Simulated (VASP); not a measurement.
Calculation: PBE GGA, VASP's PBE PAW potentials (set 64) (plane waves; VASP 6.6.1).

A VASP calculation is set up with these files.

### KPOINTS
```
Automatic mesh
0
Gamma
10 10 1
0 0 0
```

File POSCAR:
```
Zr(001) slab
1.0
  3.2298235295   0.0000000000   0.0000000000
 -1.6149117648   2.7971091721   0.0000000000
  0.0000000000   0.0000000000  30.6375385145
Zr
6
Direct
  0.6666670000   0.3333330000   0.3731530000
  0.3333330000   0.6666670000   0.2885880000
  0.6666670000   0.3333330000   0.5422820000
  0.3333330000   0.6666670000   0.4577180000
  0.6666670000   0.3333330000   0.7114120000
  0.3333330000   0.6666670000   0.6268470000
```

### INCAR
```
LREAL = .FALSE.   ! projection in real space or not
DIPOL = 0.5 0.5 0.5
EDIFFG = -0.03   ! ionic stop
NELMIN = 4
IBRION = 2   ! conjugate gradients
PREC = Normal
ISIF = 2   ! forces and stress, cell fixed
ISMEAR = 1
SYSTEM = Zr(001) slab
IDIPOL = 3
SIGMA = 0.1   ! width (eV)
LMAXMIX = 4
LWAVE = .TRUE.
NSW = 50
EDIFF = 1E-5   ! SCF stop (eV)
LDIPOL = .TRUE.
LCHARG = .FALSE.
ENCUT = 400
GGA = PE   ! PBE
LASPH = .TRUE.
NELM = 100   ! most electronic steps
ALGO = Normal
```

POTCAR, in this order: Zr_sv (PBE.64 set). Program: vasp_std.

The resulting files:

OUTCAR:
```
 ion  position               nearest neighbor table
   1  0.667  0.333  0.373-   4 3.19   2 3.19   4 3.19   2 3.19   4 3.19   2 3.19
   2  0.333  0.667  0.289-   1 3.19   1 3.19   1 3.19
   3  0.667  0.333  0.542-   4 3.19   4 3.19   4 3.19   6 3.19   6 3.19   6 3.19
   4  0.333  0.667  0.458-   3 3.19   3 3.19   3 3.19   1 3.19   1 3.19   1 3.19
   5  0.667  0.333  0.711-   6 3.19   6 3.19   6 3.19
   6  0.333  0.667  0.627-   3 3.19   5 3.19   3 3.19   5 3.19   3 3.19   5 3.19
  LATTYP: Found a hexagonal cell.
 ALAT       =     3.2298235295
 C/A-ratio  =     9.4858242980
 Subroutine PRICEL returns:
 Original cell was already a primitive cell.
 Subroutine GETGRP returns: Found 12 space group operations
The static configuration has the point symmetry D_3d.
The dynamic configuration has the point symmetry D_3d.
 Subroutine INISYM returns: Found 12 space group operations
 Subroutine IBZKPT returns following result:
 Found     14 irreducible k-points:

 Following reciprocal coordinates:
            Coordinates               Weight
  0.000000  0.000000  0.000000      1.000000
  0.100000  0.000000  0.000000      6.000000
  0.200000  0.000000  0.000000      6.000000
  0.300000  0.000000  0.000000      6.000000
  0.400000  0.000000  0.000000      6.000000
  0.500000  0.000000  0.000000      3.000000
  0.100000  0.100000  0.000000      6.000000
  0.200000  0.100000  0.000000     12.000000
  0.300000  0.100000  0.000000     12.000000
  0.400000  0.100000  0.000000     12.000000
  0.200000  0.200000  0.000000      6.000000
  0.300000  0.200000  0.000000     12.000000
  0.400000  0.200000  0.000000      6.000000
  0.300000  0.300000  0.000000      6.000000
   k-points           NKPTS =     14   k-points in BZ     NKDIM =     14   number of bands    NBANDS=     43
   number of dos      NEDOS =    301   number of ions     NIONS =      6
   total plane-waves  NPLWV =  38400
   dimension x,y,z NGX =    16 NGY =   16 NGZ =  150
   dimension x,y,z NGXF=    32 NGYF=   32 NGZF=  300
...
```

File OSZICAR:
```
...
DAV:  39    -0.492077536764E+02    0.17342E-04   -0.12952E-04  1541   0.480E-02    0.260E-01
DAV:  40    -0.492064844986E+02    0.12692E-02   -0.34449E-03  1513   0.138E-01    0.180E-01
DAV:  41    -0.492065308574E+02   -0.46359E-04   -0.14953E-04  1253   0.428E-02    0.179E-01
DAV:  42    -0.492063106144E+02    0.22024E-03   -0.94842E-04  1534   0.658E-02    0.127E-01
DAV:  43    -0.492063488254E+02   -0.38211E-04   -0.22572E-04  1303   0.614E-02    0.994E-02
DAV:  44    -0.492063043691E+02    0.44456E-04   -0.28294E-04  1158   0.441E-02    0.734E-02
DAV:  45    -0.492062999542E+02    0.44149E-05   -0.15982E-05   956   0.221E-02
   1 F= -.49206300E+02 E0= -.49206872E+02  d E =-.492063E+02
       N       E                     dE             d eps       ncg     rms          rms(c)
DAV:   1    -0.492281954095E+02   -0.21891E-01   -0.14964E+01  1204   0.243E+01    0.577E-01
DAV:   2    -0.493127756475E+02   -0.84580E-01   -0.66753E-01  1532   0.393E+00    0.105E+00
DAV:   3    -0.492617819992E+02    0.50994E-01   -0.54865E-01  1839   0.248E+00    0.475E-01
DAV:   4    -0.492562386063E+02    0.55434E-02   -0.25460E-02  1522   0.650E-01    0.207E-01
DAV:   5    -0.492557221275E+02    0.51648E-03   -0.53338E-03  1781   0.290E-01    0.837E-02
DAV:   6    -0.492557911308E+02   -0.69003E-04   -0.10780E-03  1944   0.151E-01    0.526E-02
DAV:   7    -0.492557648267E+02    0.26304E-04   -0.66366E-04  1236   0.126E-01    0.326E-02
DAV:   8    -0.492557393614E+02    0.25465E-04   -0.15210E-04  1223   0.739E-02    0.110E-02
DAV:   9    -0.492557413648E+02   -0.20034E-05   -0.10487E-05   806   0.200E-02
   2 F= -.49255741E+02 E0= -.49256831E+02  d E =-.494414E-01
       N       E                     dE             d eps       ncg     rms          rms(c)
DAV:   1    -0.491453385953E+02    0.11040E+00   -0.74738E+01  1204   0.540E+01    0.144E+00
DAV:   2    -0.495250236754E+02   -0.37969E+00   -0.31608E+00  1532   0.868E+00    0.205E+00
DAV:   3    -0.493549610367E+02    0.17006E+00   -0.26470E+00  1908   0.537E+00    0.130E+00
DAV:   4    -0.493027947811E+02    0.52166E-01   -0.22372E-01  1615   0.185E+00    0.476E-01
DAV:   5    -0.493017236886E+02    0.10711E-02   -0.34635E-02  1789   0.730E-01    0.289E-01
DAV:   6    -0.493008972041E+02    0.82648E-03   -0.16514E-02  1836   0.651E-01    0.150E-01
DAV:   7    -0.493005549569E+02    0.34225E-03   -0.35292E-03  1679   0.283E-01    0.733E-02
DAV:   8    -0.493005146717E+02    0.40285E-04   -0.35510E-04  1488   0.846E-02    0.202E-02
DAV:   9    -0.493005133933E+02    0.12784E-05   -0.48059E-05  1268   0.318E-02
   3 F= -.49300513E+02 E0= -.49302210E+02  d E =-.942134E-01
       N       E                     dE             d eps       ncg     rms          rms(c)
DAV:   1    -0.492994172945E+02    0.10974E-02   -0.95148E-01  1213   0.605E+00    0.158E-01
DAV:   2    -0.493041268036E+02   -0.47095E-02   -0.39015E-02  1519   0.969E-01    0.232E-01
DAV:   3    -0.493015649226E+02    0.25619E-02   -0.30646E-02  1793   0.567E-01    0.133E-01
DAV:   4    -0.493011004743E+02    0.46445E-03   -0.21473E-03  1506   0.193E-01    0.486E-02
DAV:   5    -0.493010882531E+02    0.12221E-04   -0.30883E-04  1445   0.661E-02    0.197E-02
DAV:   6    -0.493010920309E+02   -0.37778E-05   -0.66492E-05  1194   0.407E-02
   4 F= -.49301092E+02 E0= -.49302776E+02  d E =-.947921E-01
       N       E                     dE             d eps       ncg     rms          rms(c)
DAV:   1    -0.493010130171E+02    0.75236E-04   -0.52954E-02  1234   0.143E+00    0.391E-02
DAV:   2    -0.493012604160E+02   -0.24740E-03   -0.21093E-03  1516   0.233E-01    0.521E-02
DAV:   3    -0.493011429120E+02    0.11750E-03   -0.18111E-03  1388   0.139E-01    0.352E-02
DAV:   4    -0.493011073167E+02    0.35595E-04   -0.16539E-04  1183   0.530E-02    0.128E-02
DAV:   5    -0.493011081234E+02   -0.80677E-06   -0.37361E-05  1076   0.296E-02
   5 F= -.49301108E+02 E0= -.49302796E+02  d E =-.948082E-01
       N       E                     dE             d eps       ncg     rms          rms(c)
DAV:   1    -0.493014582384E+02   -0.35092E-03   -0.46308E-01  1222   0.435E+00    0.919E-02
DAV:   2    -0.493028796734E+02   -0.14214E-02   -0.13402E-02  1316   0.664E-01    0.119E-01
DAV:   3    -0.493026007026E+02    0.27897E-03   -0.95058E-03  1917   0.310E-01    0.877E-02
DAV:   4    -0.493022868876E+02    0.31382E-03   -0.20053E-03  1524   0.163E-01    0.363E-02
DAV:   5    -0.493022843462E+02    0.25414E-05   -0.24976E-04  1327   0.762E-02    0.231E-02
DAV:   6    -0.493022750724E+02    0.92738E-05   -0.89690E-05  1174   0.528E-02
   6 F= -.49302275E+02 E0= -.49304008E+02  d E =-.116695E-02
       N       E                     dE             d eps       ncg     rms          rms(c)
DAV:   1    -0.492968179196E+02    0.54664E-02   -0.41598E+00  1204   0.131E+01    0.276E-01
DAV:   2    -0.493094859991E+02   -0.12668E-01   -0.12024E-01  1322   0.200E+00    0.351E-01
DAV:   3    -0.493073547546E+02    0.21312E-02   -0.85476E-02  1877   0.910E-01    0.270E-01
DAV:   4    -0.493043587998E+02    0.29960E-02   -0.19209E-02  1761   0.499E-01    0.110E-01
DAV:   5    -0.493043208318E+02    0.37968E-04   -0.21944E-03  1583   0.225E-01    0.690E-02
DAV:   6    -0.493042475566E+02    0.73275E-04   -0.75539E-04  1662   0.149E-01    0.206E-02
DAV:   7    -0.493042466343E+02    0.92226E-06   -0.66286E-05  1456   0.435E-02
   7 F= -.49304247E+02 E0= -.49306067E+02  d E =-.313851E-02
       N       E                     dE             d eps       ncg     rms          rms(c)
DAV:   1    -0.493035454193E+02    0.70214E-03   -0.48278E-01  1210   0.445E+00    0.948E-02
DAV:   2    -0.493049965943E+02   -0.14512E-02   -0.13809E-02  1336   0.676E-01    0.120E-01
DAV:   3    -0.493047475614E+02    0.24903E-03   -0.97933E-03  1917   0.314E-01    0.921E-02
DAV:   4    -0.493044068513E+02    0.34071E-03   -0.21555E-03  1620   0.169E-01    0.383E-02
DAV:   5    -0.493044055894E+02    0.12619E-05   -0.27985E-04  1349   0.798E-02    0.241E-02
DAV:   6    -0.493043955791E+02    0.10010E-04   -0.10214E-04  1188   0.552E-02    0.684E-03
DAV:   7    -0.493043957052E+02   -0.12614E-06   -0.73690E-06   804   0.176E-02
   8 F= -.49304396E+02 E0= -.49306221E+02  d E =-.328758E-02
       N       E                     dE             d eps       ncg     rms          rms(c)
DAV:   1    -0.493036916018E+02    0.70398E-03   -0.10612E+00  1204   0.665E+00    0.131E-01
DAV:   2    -0.493099827622E+02   -0.62912E-02   -0.49949E-02  1470   0.111E+00    0.285E-01
DAV:   3    -0.493058991953E+02    0.40836E-02   -0.36256E-02  1662   0.624E-01    0.106E-01
DAV:   4    -0.493056552809E+02    0.24391E-03   -0.18240E-03  1724   0.154E-01    0.544E-02
DAV:   5    -0.493056625534E+02   -0.72725E-05   -0.37098E-04  1444   0.972E-02    0.349E-02
DAV:   6    -0.493056415153E+02    0.21038E-04   -0.32084E-04  1251   0.883E-02    0.149E-02
DAV:   7    -0.493056385111E+02    0.30042E-05   -0.35589E-05  1070   0.338E-02
   9 F= -.49305639E+02 E0= -.49307516E+02  d E =-.124281E-02
       N       E                     dE             d eps       ncg     rms          rms(c)
DAV:   1    -0.492897036168E+02    0.15938E-01   -0.95487E+00  1204   0.200E+01    0.400E-01
DAV:   2    -0.493430173292E+02   -0.53314E-01   -0.42854E-01  1464   0.336E+00    0.818E-01
DAV:   3    -0.493105580984E+02    0.32459E-01   -0.31099E-01  1713   0.181E+00    0.330E-01
DAV:   4    -0.493079843228E+02    0.25738E-02   -0.17585E-02  1724   0.486E-01    0.166E-01
DAV:   5    -0.493080206492E+02   -0.36326E-04   -0.34357E-03  1572   0.296E-01    0.106E-01
DAV:   6    -0.493078005170E+02    0.22013E-03   -0.29293E-03  1817   0.271E-01    0.442E-02
DAV:   7    -0.493077737519E+02    0.26765E-04   -0.31108E-04  1649   0.943E-02    0.236E-02
DAV:   8    -0.493077746171E+02   -0.86517E-06   -0.44931E-05  1218   0.372E-02
  10 F= -.49307775E+02 E0= -.49309754E+02  d E =-.337891E-02
```

### OUTCAR
```
------------------------ aborting loop because EDIFF is reached ----------------------------------------
  FORCE on cell =-STRESS in cart. coord.  units (eV):
  Direction    XX          YY          ZZ          XY          YZ          ZX
  --------------------------------------------------------------------------------------
  Total       -0.9077341     -0.9077341     -0.5007646      0.0000000      0.0000000      0.0000000
  in kB       -5.2544488     -5.2544486     -2.8986924      0.0000000      0.0000000      0.0000000
  external PRESSURE =      -4.4691966 kB  Pullay stress =       0.0000000 kB
  volume of cell :      276.78
      direct lattice vectors                 reciprocal lattice vectors
     3.229823529  0.000000000  0.000000000     0.309614439  0.178755983  0.000000000
    -1.614911765  2.797109172  0.000000000     0.000000000  0.357511966  0.000000000
     0.000000000  0.000000000 30.637538515     0.000000000  0.000000000  0.032639698
 POSITION                                       TOTAL-FORCE (eV/Angst)
 -----------------------------------------------------------------------------------
      1.61491      0.93237     11.39656        -0.000000      0.000000     -0.017561
     -0.00000      1.86474      8.96766         0.000000      0.000000      0.027095
      1.61491      0.93237     16.60985         0.000000      0.000000     -0.022943
     -0.00000      1.86474     14.02769         0.000000      0.000000      0.022943
      1.61491      0.93237     21.66988        -0.000000      0.000000     -0.027095
     -0.00000      1.86474     19.24098        -0.000000     -0.000000      0.017561
 -----------------------------------------------------------------------------------
    total drift:                                0.000000     -0.000000      0.000000
  FREE ENERGIE OF THE ION-ELECTRON SYSTEM (eV)
  ---------------------------------------------------
  free  energy   TOTEN  =       -49.3077746171 eV

  energy  without entropy=      -49.3137136642  energy(sigma->0) =      -49.30975430

 reached required accuracy - stopping structural energy minimisation
```
(Selected blocks of OUTCAR.)

### CONTCAR
```
Zr(001) slab
   1.00000000000000
     3.2298235295000000    0.0000000000000000    0.0000000000000000
    -1.6149117648000000    2.7971091720999999    0.0000000000000000
     0.0000000000000000    0.0000000000000000   30.6375385145000010
  Zr
     6
Direct
     0.6666669999999968    0.3333330000000032    0.3719801568165668
     0.3333330000000032    0.6666669999999968    0.2927016070167857
     0.6666669999999968    0.3333330000000032    0.5421403981663795
     0.3333330000000032    0.6666669999999968    0.4578596018336206
     0.6666669999999968    0.3333330000000032    0.7072983929832144
     0.3333330000000032    0.6666669999999968    0.6280198431834332
```

File OUTCAR:
```
 val. band max:        2.5668073279   @ k =   0.2000   0.0000   0.0000

 cond. band min:       2.5761730603   @ k =   0.2000   0.0000   0.0000


 Fermi energy:         2.5692921442

 k-point     1 :       0.0000    0.0000    0.0000
  band No.  band energies     occupation
      1     -46.4221      2.00000
      2     -46.4221      2.00000
      3     -46.2393      2.00000
      4     -46.1696      2.00000
      5     -46.0801      2.00000
      6     -46.0743      2.00000
      7     -24.8015      2.00000
      8     -24.7584      2.00000
      9     -24.5599      2.00000
     10     -24.2187      2.00000
     11     -24.0515      2.00000
     12     -24.0515      2.00000
     13     -24.0515      2.00000
     14     -24.0515      2.00000
     15     -23.9366      2.00000
     16     -23.8831      2.00000
     17     -23.8831      2.00000
     18     -23.8235      2.00000
     19     -23.8210      2.00000
     20     -23.8210      2.00000
     21     -23.7529      2.00000
     22     -23.7529      2.00000
     23     -23.7459      2.00000
     24     -23.7459      2.00000
     25      -2.8812      2.00000
     26      -2.3933      2.00000
     27      -1.7091      2.00000
     28      -1.0150      2.00000
     29      -0.6158      2.00000
     30      -0.4597      2.00000
     31       2.3283      2.00344
     32       2.4645      2.05880
     33       2.9307     -0.00000
     34       2.9848     -0.00000
     35       3.2842     -0.00000
     36       3.2842     -0.00000
     37       3.2900     -0.00000
     38       3.2900     -0.00000
     39       3.3485     -0.00000
     40       3.3844     -0.00000
     41       3.3844     -0.00000
     42       3.4399     -0.00000
     43       3.4399     -0.00000

 k-point     2 :       0.1000    0.0000    0.0000
  band No.  band energies     occupation
      1     -46.4133      2.00000
      2     -46.4133      2.00000
      3     -46.2293      2.00000
      4     -46.1623      2.00000
      5     -46.0734      2.00000
...
```

The cell is a thin slab with vacuum, built from Zr (hcp): (001) face.
